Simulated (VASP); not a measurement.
VASP runs on Co (hcp) share one base input (PBE GGA, plane waves, VASP's PBE PAW potentials (set 64)) and change the settings named in each case.

INCAR:
```
MAGMOM=1.8 1.8
ISPIN=2
LMAXMIX=4   ! l cut-off of mixed one-centre charges
ALGO=Normal
LCHARG=.FALSE.
SIGMA=0.1
NELM=100   ! most electronic steps
GGA=PE   ! PBE
LREAL=.FALSE.   ! projection in real space or not
SYSTEM=Co
LORBIT=10
LASPH=.TRUE.
EDIFF=1E-6   ! SCF stop (eV)
ISMEAR=1
ENCUT=400   ! plane-wave cut-off (eV)
LWAVE=.FALSE.
ISIF=2   ! forces and stress, cell fixed
PREC=Accurate
```

### KPOINTS
```
Automatic mesh
0
gamma
  15 15 8
```

File POSCAR:
```
Co
1
    1.2679730000    -2.1792760000     0.0000000000
    1.2679730000     2.1792760000     0.0000000000
    0.0000000000     0.0000000000     3.9993650000
Co
2
Direct
  0.3333330000   0.6666670000   0.2500000000
  0.6940680000   0.3607340000   0.7500000000
```

POTCAR, in this order: Co (PBE.64 set). Program: vasp_std.

```json
[
 {"change": "base run", "E(σ→0) (eV/atom)": "-7.0288", "pressure (GPa)": "-4.33", "largest force (eV/Å)": "0.171", "moment (μB)": "3.26", "−TS (eV)": "0.0000"},
 {"change": "ISMEAR = 2, SIGMA = 0.05", "E(σ→0) (eV/atom)": "-7.0288", "pressure (GPa)": "-4.31", "largest force (eV/Å)": "0.180", "moment (μB)": "3.26", "−TS (eV)": "-0.0001"},
 {"change": "ISMEAR = -1, SIGMA = 0.05", "E(σ→0) (eV/atom)": "-7.0287", "pressure (GPa)": "-4.36", "largest force (eV/Å)": "0.164", "moment (μB)": "3.25", "−TS (eV)": "-0.0141"},
 {"change": "ISMEAR = 2, SIGMA = 0.02", "E(σ→0) (eV/atom)": "-7.0287", "pressure (GPa)": "-4.39", "largest force (eV/Å)": "0.182", "moment (μB)": "3.26", "−TS (eV)": "0.0000"},
 {"change": "ISMEAR = 2", "E(σ→0) (eV/atom)": "-7.0288", "pressure (GPa)": "-4.31", "largest force (eV/Å)": "0.175", "moment (μB)": "3.26", "−TS (eV)": "0.0001"},
 {"change": "ISMEAR = 0, SIGMA = 0.2", "E(σ→0) (eV/atom)": "-7.0287", "pressure (GPa)": "-4.36", "largest force (eV/Å)": "0.159", "moment (μB)": "3.24", "−TS (eV)": "-0.0346"},
 {"change": "SIGMA = 0.5", "E(σ→0) (eV/atom)": "(withheld)", "pressure (GPa)": "-4.33", "largest force (eV/Å)": "(withheld)", "moment (μB)": "(withheld)", "−TS (eV)": "(withheld)"},
 {"change": "ISMEAR = -5, SIGMA removed", "E(σ→0) (eV/atom)": "-7.0276", "pressure (GPa)": "-4.93", "largest force (eV/Å)": "0.168", "moment (μB)": "3.19", "−TS (eV)": "0.0000"},
 {"change": "ISMEAR = -4, SIGMA removed", "E(σ→0) (eV/atom)": "-7.0104", "pressure (GPa)": "-4.67", "largest force (eV/Å)": "0.167", "moment (μB)": "3.19", "−TS (eV)": "0.0000"}
]
```

**Question.** What belongs in the gaps?

**Answer.** 
- SIGMA = 0.5, E(σ→0) (eV/atom): -7.0309
- SIGMA = 0.5, largest force (eV/Å): 0.153
- SIGMA = 0.5, moment (μB): 3.31
- SIGMA = 0.5, −TS (eV): 0.0676

Left out are runs that ran out of time, are held back, or changed the cell or the kind of run, fixed moments of cells without a moment, rows past the twelfth, gaps on odd meshes, pressures of charged cells and columns that move by less than the noise.

The compound is Co in the hcp structure. The cell was not relaxed at this level, it is distorted from the ideal structure. The spin order is the one that the start imposed; others were not tried in this run.
